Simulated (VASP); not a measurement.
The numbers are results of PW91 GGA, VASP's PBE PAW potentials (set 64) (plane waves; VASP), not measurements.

The input files of a VASP run:

KPOINTS:
```
Automatic mesh
0
Gamma
12 12 9
0 0 0
```

**POSCAR**
```
AlB2
1
    1.4724799854    -2.5504096937     0.0000000000
    1.4724799854     2.5504096937     0.0000000000
    0.0000000000     0.0000000000     3.2308952396
Al B
1 2
Direct
  1.0000000000   0.0000000000   0.0000000000
  0.3333330000   0.6666670000   0.5000000000
  0.6666670000   0.3333330000   0.5000000000
```

INCAR:
```
LCHARG = F
EDIFF = 1E-7
ALGO = Normal   ! blocked Davidson
ENCUT = 520
LASPH = T
ISIF = 4   ! ions and shape, fixed volume
LREAL = F   ! projection in real space or not
NELM = 100   ! most electronic steps
SIGMA = 0.1   ! width (eV)
IBRION = 2   ! conjugate gradients
GGA = 91   ! PW91
SYSTEM = AlB2
EDIFFG = -0.01
PREC = Accurate
NSW = 30
LWAVE = F
ISMEAR = 1   ! Methfessel-Paxton
```

POTCAR, in this order: Al B (PBE.64 set). Program: vasp_std.

Output

File OSZICAR:
```
       N       E                     dE             d eps       ncg     rms          rms(c)
DAV:   1     0.642972246799E+01    0.64297E+01   -0.39751E+03  1592   0.879E+02
DAV:   2    -0.185808832744E+02   -0.25011E+02   -0.23648E+02  2168   0.126E+02
DAV:   3    -0.188689262497E+02   -0.28804E+00   -0.28816E+00  2064   0.164E+01
DAV:   4    -0.188695059029E+02   -0.57965E-03   -0.57968E-03  2424   0.634E-01
DAV:   5    -0.188695063698E+02   -0.46697E-06   -0.46731E-06  2072   0.109E-02    0.587E+00
DAV:   6    -0.173572752387E+02    0.15122E+01   -0.32677E+00  1768   0.109E+01    0.275E+00
DAV:   7    -0.171300631559E+02    0.22721E+00   -0.11452E+00  2040   0.645E+00    0.935E-01
DAV:   8    -0.171278728848E+02    0.21903E-02   -0.16010E-02  1744   0.140E+00    0.177E-01
DAV:   9    -0.171277081778E+02    0.16471E-03   -0.10493E-03  2296   0.222E-01    0.717E-02
DAV:  10    -0.171277146100E+02   -0.64322E-05   -0.15914E-05  2016   0.424E-02    0.222E-02
DAV:  11    -0.171277156308E+02   -0.10208E-05   -0.11877E-06  2248   0.121E-02    0.339E-03
DAV:  12    -0.171277155872E+02    0.43615E-07   -0.49328E-08  1528   0.192E-03
   1 F= -.17127716E+02 E0= -.17127855E+02  d E =-.171277E+02
       N       E                     dE             d eps       ncg     rms          rms(c)
DAV:   1    -0.171324352059E+02   -0.47196E-02   -0.12214E-01  2200   0.312E+00    0.227E-01
DAV:   2    -0.171298188555E+02    0.26164E-02   -0.64761E-03  1904   0.568E-01    0.108E-01
DAV:   3    -0.171293821649E+02    0.43669E-03   -0.20760E-03  1984   0.289E-01    0.349E-02
DAV:   4    -0.171293678950E+02    0.14270E-04   -0.59908E-05  1848   0.681E-02    0.110E-02
DAV:   5    -0.171293671241E+02    0.77090E-06   -0.44346E-06  1992   0.145E-02    0.429E-03
DAV:   6    -0.171293670730E+02    0.51145E-07   -0.33740E-07  1880   0.454E-03
   2 F= -.17129367E+02 E0= -.17129077E+02  d E =-.165149E-02
       N       E                     dE             d eps       ncg     rms          rms(c)
DAV:   1    -0.171310015732E+02   -0.16344E-02   -0.19105E-02  2184   0.123E+00    0.906E-02
DAV:   2    -0.171305777492E+02    0.42382E-03   -0.10432E-03  1912   0.228E-01    0.431E-02
DAV:   3    -0.171305061259E+02    0.71623E-04   -0.36200E-04  1960   0.120E-01    0.134E-02
DAV:   4    -0.171305048965E+02    0.12293E-05   -0.10241E-05  1856   0.280E-02    0.470E-03
DAV:   5    -0.171305048623E+02    0.34218E-07   -0.10636E-06  1936   0.685E-03    0.174E-03
DAV:   6    -0.171305048535E+02    0.87925E-08   -0.84623E-08  1224   0.223E-03
   3 F= -.17130505E+02 E0= -.17130419E+02  d E =-.278927E-02
```

OUTCAR:
```
------------------------ aborting loop because EDIFF is reached ----------------------------------------
  FORCE on cell =-STRESS in cart. coord.  units (eV):
  Direction    XX          YY          ZZ          XY          YZ          ZX
  --------------------------------------------------------------------------------------
  Total        1.8499458      1.8499452      1.8528144      0.0000000     -0.0000000      0.0000000
  in kB      122.1398480    122.1398026    122.3292378      0.0000000     -0.0000000      0.0000000
  external PRESSURE =     122.2029628 kB  Pullay stress =       0.0000000 kB
  volume of cell :       24.27
      direct lattice vectors                 reciprocal lattice vectors
     1.476933518 -2.558123418  0.000000000     0.338539273 -0.195455777 -0.000000000
     1.476933518  2.558123418 -0.000000000     0.338539273  0.195455777 -0.000000000
     0.000000000 -0.000000000  3.211439813    -0.000000000  0.000000000  0.311386810
 POSITION                                       TOTAL-FORCE (eV/Angst)
 -----------------------------------------------------------------------------------
      0.00000     -0.00000      0.00000         0.000000      0.000000      0.000000
      1.47693      0.85271      1.60572         0.000000     -0.000000     -0.000000
      1.47693     -0.85271      1.60572        -0.000000     -0.000000      0.000000
 -----------------------------------------------------------------------------------
    total drift:                                0.000000     -0.000000      0.000000
  FREE ENERGIE OF THE ION-ELECTRON SYSTEM (eV)
  ---------------------------------------------------
  free  energy   TOTEN  =       -17.1305048535 eV

  energy  without entropy=      -17.1302475789  energy(sigma->0) =      -17.13041910

 reached required accuracy - stopping structural energy minimisation
```
(Selected blocks of OUTCAR.)

### CONTCAR
```
AlB2
   1.00000000000000
     1.4769335182811807   -2.5581234177666832    0.0000000000000000
     1.4769335182811807    2.5581234177666832   -0.0000000000000000
     0.0000000000000000   -0.0000000000000000    3.2114398130882384
  Al              B
     1     2
Direct
     0.0000000000000000    0.0000000000000000    0.0000000000000000
     0.3333330000000032    0.6666669999999968    0.5000000000000000
     0.6666669999999968    0.3333330000000032    0.5000000000000000
```

OUTCAR:
```
 val. band max:       10.6822636608   @ k =   0.3333   0.2500   0.1111

 cond. band min:      10.7481878234   @ k =   0.2500   0.2500   0.4444


 Fermi energy:        10.7012489723

 k-point     1 :       0.0000    0.0000    0.0000
  band No.  band energies     occupation
      1      -5.5845      2.00000
      2       5.2704      2.00000
      3       8.9687      2.00000
      4       8.9687      2.00000
      5      10.1075      2.00000
      6      14.1493      0.00000
      7      14.1493      0.00000
      8      18.0346      0.00000

 k-point     2 :       0.0833   -0.0000    0.0000
  band No.  band energies     occupation
      1      -5.4507      2.00000
      2       5.4069      2.00000
      3       8.2196      2.00000
      4       8.5702      2.00000
      5      10.2098      2.00000
      6      14.0958      0.00000
      7      14.8109      0.00000
      8      18.2238      0.00000

 k-point     3 :       0.1667   -0.0000    0.0000
  band No.  band energies     occupation
      1      -5.0503      2.00000
      2       5.8145      2.00000
      3       6.5157      2.00000
      4       7.7576      2.00000
      5      10.5401      2.04504
      6      13.8035      0.00000
      7      16.3955      0.00000
      8      18.3721      0.00000

 k-point     4 :       0.2500   -0.0000    0.0000
  band No.  band energies     occupation
      1      -4.3867      2.00000
      2       4.5349      2.00000
      3       6.4853      2.00000
      4       6.9571      2.00000
      5      11.0661     -0.00000
      6      13.4089      0.00000
      7      16.4518      0.00000
      8      18.1991      0.00000

 k-point     5 :       0.3333    0.0000    0.0000
  band No.  band energies     occupation
      1      -3.4654      2.00000
      2       2.5737      2.00000
      3       6.3337      2.00000
      4       7.3956      2.00000
      5      11.6657     -0.00000
      6      13.1977      0.00000
      7      14.4458      0.00000
...
```

The compound is AlB2 in the AlB2 type structure. This cell is one point of a volume scan, at 0.94 of the reference volume. Symmetry was kept, so distortions that lower it aren't found. The electron count is odd and the run is not spin-polarised, which forces a metal.
